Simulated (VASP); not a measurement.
# AgSnI3 (Pm-3m) in VASP: a series of runs

The runs below take AgSnI3 through single point, relaxation of cell and atoms, with PBEsol.

Everything below comes from runs of VASP 6.6.1. Logs are shortened: lines on timing, memory, paths and dates and some standing lists are left out, and cuts for length are marked.

## (1) The cell of the first run

Symmetry: Pm-3m, No. 221, cubic system. Conventional cell: a = 5.943 Å, b = 5.943 Å, c = 5.943 Å, α = 90.00°, β = 90.00°, γ = 90.00°. Within 5.5 Å of Ag (site symmetry m-3m) lie 12 I at 4.20 Å and 8 Sn at 5.15 Å. Within 3.9 Å of Sn (site symmetry m-3m) lie 6 I at 2.97 Å. Within 3.9 Å of I (site symmetry 4/mmm) lie 2 Sn at 2.97 Å.

## (2) Single point, PBEsol

INCAR

```
  PREC = Accurate
  ENCUT = 520
  EDIFF = 1E-6
  ISMEAR = 0
  SIGMA = 0.1
  LREAL = False
  LASPH = True
  NELM = 80
  ALGO = Normal
  ISIF = 2
  LWAVE = False
  LCHARG = True
  GGA = PS
  LELF = True
  LVHAR = True
  NBANDS = 31
```

KPOINTS

```
Automatic mesh
0
Gamma
  6 6 6
```

POSCAR

```
AgSnI3
1.0
    5.9428606845      0.0000000000      0.0000000000
    0.0000000000      5.9428606845      0.0000000000
    0.0000000000      0.0000000000      5.9428606845
Ag Sn I
1 1 3
Direct
    0.0000000000      0.0000000000      0.0000000000
    0.5000000000      0.5000000000      0.5000000000
    0.5000000000      0.5000000000      0.0000000000
    0.5000000000      0.0000000000      0.5000000000
    0.0000000000      0.5000000000      0.5000000000
```

Potentials or basis: VASP PAW PBE potentials, release 64 (Ag, Sn_d, I).

On the command line:

```bash
$ cat potpaw_PBE.64/Ag/POTCAR potpaw_PBE.64/Sn_d/POTCAR potpaw_PBE.64/I/POTCAR > POTCAR
$ mpirun -np 1 vasp_std > vasp.out
```

OUTCAR:

```text
PREC = Accurate
   ENCUT = 520
   EDIFF = 1E-6
   ISMEAR = 0
   LREAL = False
   LASPH = True
   NELM = 80
   ISIF = 2
   GGA = PS

 ion  position               nearest neighbor table
   1  0.000  0.000  0.000-
   2  0.500  0.500  0.500-   3 2.97   4 2.97   5 2.97   3 2.97   4 2.97   5 2.97
   3  0.500  0.500  0.000-   2 2.97   2 2.97
   4  0.500  0.000  0.500-   2 2.97   2 2.97
   5  0.000  0.500  0.500-   2 2.97   2 2.97

  LATTYP: Found a simple cubic cell.
 ALAT       =     5.9428606845

  Lattice vectors:

 A1 = (   5.9428606845,   0.0000000000,   0.0000000000)
 A2 = (   0.0000000000,   5.9428606845,   0.0000000000)
 A3 = (   0.0000000000,   0.0000000000,   5.9428606845)

Analysis of symmetry for initial positions (statically):
=====================================================================
 Subroutine PRICEL returns:
 Original cell was already a primitive cell.

 Routine SETGRP: Setting up the symmetry group for a
 simple cubic supercell.

 Subroutine GETGRP returns: Found 48 space group operations
 (whereof 48 operations were pure point group operations)
 out of a pool of 48 trial point group operations.

The static configuration has the point symmetry O_h .

Analysis of symmetry for dynamics (positions and initial velocities):
=====================================================================
 Subroutine PRICEL returns:
 Original cell was already a primitive cell.

 Routine SETGRP: Setting up the symmetry group for a
 simple cubic supercell.

 Subroutine GETGRP returns: Found 48 space group operations
 (whereof 48 operations were pure point group operations)
 out of a pool of 48 trial point group operations.

The dynamic configuration has the point symmetry O_h .

 Subroutine INISYM returns: Found 48 space group operations
 (whereof 48 operations are pure point group operations),
 and found     1 'primitive' translations

----------------------------------------------------------------------------------------

                                     Primitive cell

  volume of cell :     209.8875

  direct lattice vectors                    reciprocal lattice vectors
     5.942860685  0.000000000  0.000000000     0.168269130  0.000000000  0.000000000
     0.000000000  5.942860685  0.000000000     0.000000000  0.168269130  0.000000000
     0.000000000  0.000000000  5.942860685     0.000000000  0.000000000  0.168269130

  length of vectors
     5.942860685  5.942860685  5.942860685     0.168269130  0.168269130  0.168269130

  position of ions in fractional coordinates (direct lattice)
     0.000000000  0.000000000  0.000000000
     0.500000000  0.500000000  0.500000000
     0.500000000  0.500000000  0.000000000
     0.500000000  0.000000000  0.500000000
     0.000000000  0.500000000  0.500000000

  ion indices of the primitive-cell ions
   primitive index   ion index
                 1           1
                 2           2
                 3           3
                 4           4
                 5           5

----------------------------------------------------------------------------------------

 KPOINTS: Automatic mesh

Automatic generation of k-mesh.
 Grid dimensions read from file:
 generate k-points for:    6    6    6

 Generating k-lattice:

  Cartesian coordinates                     Fractional coordinates (reciprocal lattice)
     0.028044855  0.000000000  0.000000000     0.166666667  0.000000000  0.000000000
     0.000000000  0.028044855  0.000000000     0.000000000  0.166666667  0.000000000
     0.000000000  0.000000000  0.028044855     0.000000000  0.000000000  0.166666667

  Length of vectors
     0.028044855  0.028044855  0.028044855

  Shift w.r.t. Gamma in fractional coordinates (k-lattice)
     0.000000000  0.000000000  0.000000000

 Subroutine IBZKPT returns following result:
 ===========================================

 Found     20 irreducible k-points:

 Following reciprocal coordinates:
            Coordinates               Weight
  0.000000  0.000000  0.000000      1.000000
  0.166667  0.000000  0.000000      6.000000
  0.333333  0.000000  0.000000      6.000000
  0.500000  0.000000  0.000000      3.000000
  0.166667  0.166667  0.000000     12.000000
  0.333333  0.166667  0.000000     24.000000
[... 12 lines left out ...]
  0.500000  0.500000  0.333333      6.000000
  0.500000  0.500000  0.500000      1.000000
   k-points           NKPTS =     20   k-points in BZ     NKDIM =     20   number of bands    NBANDS=     31
   number of dos      NEDOS =    301   number of ions     NIONS =      5
   total plane-waves  NPLWV = 110592
   dimension x,y,z NGX =    48 NGY =   48 NGZ =   48
   dimension x,y,z NGXF=    96 NGYF=   96 NGZF=   96
   ions per type =               1   1   3
   NGX,Y,Z   is equivalent  to a cutoff of  13.43, 13.43, 13.43 a.u.
   NGXF,Y,Z  is equivalent  to a cutoff of  26.86, 26.86, 26.86 a.u.
 SYSTEM =  unknown system
   PREC   = accura    normal or accurate (medium, high low for compatibility)
   ISTART =      0    job   : 0-new  1-cont  2-samecut
   ICHARG =      2    charge: 1-file 2-atom 10-const
   ISPIN  =      1    spin polarized calculation?
   LNONCOLLINEAR =      F non collinear calculations
   LSORBIT =      F    spin-orbit coupling
   LASPH  =      T    aspherical Exc in radial PAW
   ENCUT  =  520.0 eV  38.22 Ry    6.18 a.u.  11.05 11.05 11.05*2*pi/ulx,y,z
   NELM   =     80;   NELMIN=  2; NELMDL= -5     # of ELM steps
   EDIFF  = 0.1E-05   stopping-criterion for ELM
   LREAL  =      F    real-space projection
   EDIFFG = 0.1E-04   stopping-criterion for IOM
   NSW    =      0    number of steps for IOM
   IBRION =     -1    ionic relax: 0-MD 1-quasi-New 2-CG
   NFREE  =      0    steps in history (QN), initial steepest desc. (CG)
   ISIF   =      2    stress and relaxation
   ISYM   =      2    0-nonsym 1-usesym 2-fastsym
   POTIM  = 0.5000    time-step for ionic-motion
   TEBEG  =    0.0;   TEEND  =   0.0 temperature during run
   PSTRESS=    0.0 pullay stress
   NELECT =      46.0000    total number of electrons
   NUPDOWN=      -1.0000    fix difference up-down
   EMIN   =  10.00;   EMAX   =-10.00  energy-range for DOS
   EFERMI =   0.00;   METHOD = LEGACY
   ISMEAR =     0;   SIGMA  =   0.10  broadening in eV -4-tet -1-fermi 0-gaus
   EFERMI_NEDOS =   21; number of points for ismear=-14 and -15
   IALGO  =     38    algorithm
   IMIX   =      4    mixing-type and parameters
     AMIX     =   0.40;   BMIX     =  1.00
     AMIX_MAG =   1.60;   BMIX_MAG =  1.00
  volume/ion in A,a.u.               =      41.98       283.28
  Fermi-wavevector in a.u.,A,eV,Ry     =   0.987033  1.865223 13.255274  0.974235
  Thomas-Fermi vector in A             =   2.118458
   LORBIT       =      0    0 simple, 1 ext, 2 COOP (PROOUT), +10 PAW based schemes
   GGA     = PS    functional components
   LHFCALC =     F    Hartree Fock is set to
   AEXX    =    0.0000 exact exchange contribution
   IVDW    =     0    specifies the selected vdW correction
   LEPSILON=     F    determine dielectric tensor
   LRPA    =     F    only Hartree local field effects (RPA)
 non-spin polarized calculation
 Gauss-broadening in eV      SIGMA  =   0.10
  energy-cutoff  :      520.00
  volume of cell :      209.89
 maximum number of plane-waves:      5695
 NGX is ok and might be reduce to    48
   NGX = 23   NGY = 23   NGZ = 23

 number of electron      45.9999991 magnetization

 Free energy of the ion-electron system (eV)
  ---------------------------------------------------
  ext. energy  EPLUGINS =         0.00000000
  ---------------------------------------------------
  free energy    TOTEN  =       -12.10256055 eV

  energy without entropy =      -12.09554483  energy(sigma->0) =      -12.09905269

 E-fermi :   2.7417     XC(G=0):  -8.0683

 val. band max:        2.6858701057   @ k =   0.5000   0.3333   0.3333
 cond. band min:       2.7584100157   @ k =   0.5000   0.3333   0.3333
 fundamental gap:      0.0725399100
 Fermi energy:         2.7417170768

 k-point     1 :       0.0000    0.0000    0.0000
  band No.  band energies     occupation
      1     -18.6724      2.00000
      2     -18.6724      2.00000
      3     -18.6275      2.00000
      4     -18.6275      2.00000
      5     -18.6275      2.00000
      6     -10.4152      2.00000
[... 23 lines left out ...]
     30       8.1219      0.00000
     31       8.1219      0.00000

 k-point     2 :       0.1667    0.0000    0.0000
  band No.  band energies     occupation
      1     -18.6724      2.00000
      2     -18.6716      2.00000
      3     -18.6275      2.00000
      4     -18.6275      2.00000
      5     -18.6274      2.00000
      6     -10.3647      2.00000
[... 23 lines left out ...]
     30       8.1227      0.00000
     31       8.3088      0.00000

 k-point     3 :       0.3333    0.0000    0.0000
  band No.  band energies     occupation
      1     -18.6724      2.00000
      2     -18.6699      2.00000
      3     -18.6277      2.00000
      4     -18.6277      2.00000
      5     -18.6274      2.00000
      6     -10.2328      2.00000
[... 23 lines left out ...]
     30       8.4184      0.00000
     31       8.4184      0.00000

 k-point     4 :       0.5000    0.0000    0.0000
  band No.  band energies     occupation
      1     -18.6724      2.00000
      2     -18.6691      2.00000
      3     -18.6278      2.00000
      4     -18.6278      2.00000
      5     -18.6274      2.00000
      6     -10.1307      2.00000
[... 499 lines left out ...]
     30       7.8729      0.00000
     31       9.6263      0.00000

 k-point    19 :       0.5000    0.5000    0.3333
  band No.  band energies     occupation
      1     -18.6683      2.00000
      2     -18.6674      2.00000
      3     -18.6282      2.00000
      4     -18.6281      2.00000
      5     -18.6281      2.00000
      6      -9.7195      2.00000
[... 23 lines left out ...]
     30       7.6182      0.00000
     31       9.4968      0.00000

 k-point    20 :       0.5000    0.5000    0.5000
  band No.  band energies     occupation
      1     -18.6674      2.00000
      2     -18.6674      2.00000
      3     -18.6282      2.00000
      4     -18.6282      2.00000
      5     -18.6282      2.00000
      6      -9.6939      2.00000
[... 23 lines left out ...]
     30       8.0371      0.00000
     31       9.2561      0.00000

------------------------ aborting loop because EDIFF is reached ----------------------------------------

  FORCE on cell =-STRESS in cart. coord.  units (eV):
  Direction    XX          YY          ZZ          XY          YZ          ZX
  --------------------------------------------------------------------------------------
  -------------------------------------------------------------------------------------
  Total       -0.0162685     -0.0162685     -0.0162685      0.0000000      0.0000000      0.0000000
  in kB       -0.1241854     -0.1241854     -0.1241854      0.0000000      0.0000000      0.0000000
  external PRESSURE =      -0.1241854 kB  Pullay stress =       0.0000000 kB

 VOLUME and BASIS-vectors are now :
 -----------------------------------------------------------------------------
  energy-cutoff  :      520.00
  volume of cell :      209.89
      direct lattice vectors                 reciprocal lattice vectors
     5.942860685  0.000000000  0.000000000     0.168269130  0.000000000  0.000000000
     0.000000000  5.942860685  0.000000000     0.000000000  0.168269130  0.000000000
     0.000000000  0.000000000  5.942860685     0.000000000  0.000000000  0.168269130

 POSITION                                       TOTAL-FORCE (eV/Angst)
 -----------------------------------------------------------------------------------
      0.00000      0.00000      0.00000         0.000000      0.000000      0.000000
      2.97143      2.97143      2.97143         0.000000      0.000000      0.000000
      2.97143      2.97143      0.00000         0.000000      0.000000      0.000000
      2.97143      0.00000      2.97143         0.000000      0.000000      0.000000
      0.00000      2.97143      2.97143         0.000000      0.000000      0.000000
 -----------------------------------------------------------------------------------
    total drift:                                0.000000     -0.000000     -0.000000

  FREE ENERGIE OF THE ION-ELECTRON SYSTEM (eV)
  ---------------------------------------------------
  free  energy   TOTEN  =       -12.1025605499 eV

  energy  without entropy=      -12.0955448328  energy(sigma->0) =      -12.09905269
```

Run time: 71 s. Hardware: 1 thread of Intel Xeon 6975P-C (Granite Rapids), shared host; peak memory 0.39 GiB.

What came out:

* Free energy: -12.1026 eV
* Pressure: 0.0 GPa
* Band gap on the k mesh: zero (bands 23 and 24 overlap by 0.82 eV)

Caveat: the PAW data sets were made with another functional, which shifts forces and pressure a little; spin-orbit coupling is left out, which moves the levels of the heavy elements.

## (3) Relaxation of cell and atoms, PBEsol

This run uses another cell than the first one, of 44.78 Å³/atom.

INCAR

```
PREC = Accurate
ENCUT = 600
EDIFF = 1E-6
ISMEAR = 0
SIGMA = 0.1
LREAL = F
LASPH = T
NELM = 100
ALGO = Normal
ISIF = 3
LWAVE = F
LCHARG = F
GGA = PS
IBRION = 2
NSW = 100
EDIFFG = -0.005
```

KPOINTS

```
regular mesh
0
Gamma
  6 6 6
```

POSCAR: that of step 2 with these lines changed.

```diff
@@ -2,5 +2,5 @@
 1.0
-    5.9428606845      0.0000000000      0.0000000000
-    0.0000000000      5.9428606845      0.0000000000
-    0.0000000000      0.0000000000      5.9428606845
+    6.0722000000      0.0000000000      0.0000000000
+    0.0000000000      6.0722000000      0.0000000000
+    0.0000000000      0.0000000000      6.0722000000
 Ag Sn I
```

Potentials or basis: VASP PAW PBE potentials, release 64 (Ag, Sn_d, I).

On the command line:

```bash
$ cat potpaw_PBE.64/Ag/POTCAR potpaw_PBE.64/Sn_d/POTCAR potpaw_PBE.64/I/POTCAR > POTCAR
$ mpirun -np 1 vasp_std > vasp.out
```

Wall time 2.8 min (1 thread of Intel Xeon 6975P-C (Granite Rapids), shared host); peak memory 0.47 GiB.

It converged, with:

| Property | Result |
| --- | --- |
| Free energy | -12.1040 eV |
| Relaxed volume | 42.00 Å³/atom |
| Relaxed cell | a = 5.944 Å, b = 5.944 Å, c = 5.944 Å, α = 90.00°, β = 90.00°, γ = 90.00° |
| Space group after relaxing (to 0.1 Å) | Pm-3m (No. 221) |
| Energy gained by relaxing | 10.2 meV/atom |
| Ionic steps | 3 |
| Pressure after relaxing | 0.0 GPa |
| Band gap on the k mesh | zero (bands 23 and 24 overlap by 0.82 eV) |

The path:
```tsv
step	energy change (eV)	largest force (eV/Å)	pressure (GPa)	volume (Å³)
1	0.0000	0.0000	-1.11	223.89
2	-0.0463	0.0000	-0.36	214.00
3	-0.0511	0.0000	-0.01	210.01
```

Final structure:
```
CELL_PARAMETERS angstrom
5.94402 0.00000 0.00000
0.00000 5.94402 0.00000
0.00000 0.00000 5.94402
ATOMIC_POSITIONS crystal
Ag 0.00000 0.00000 0.00000
Sn 0.50000 0.50000 0.50000
I 0.50000 0.50000 0.00000
I 0.50000 0.00000 0.50000
I 0.00000 0.50000 0.50000
```

Levels at points of the mesh, in eV from the Fermi level:
```tsv
k point	band 19	band 20	band 21	band 22	band 23	band 24	band 25	band 26	band 27
(0.00, 0.00, 0.00)	-1.72	-1.72	-1.66	-1.66	-1.66	-0.44	4.65	4.65	4.65
(0.50, 0.00, 0.00)	-2.13	-1.82	-1.60	-1.60	-0.70	0.39	2.24	3.11	4.51
(0.50, 0.50, 0.00)	-2.00	-2.00	-1.99	-0.96	0.38	0.53	1.50	1.50	3.72
(0.50, 0.50, 0.50)	-1.98	-0.97	-0.97	-0.97	-0.32	1.01	1.01	1.01	1.39
```

Caveat: the PAW data sets were made with another functional, which shifts forces and pressure a little; spin-orbit coupling is left out, which moves the levels of the heavy elements.
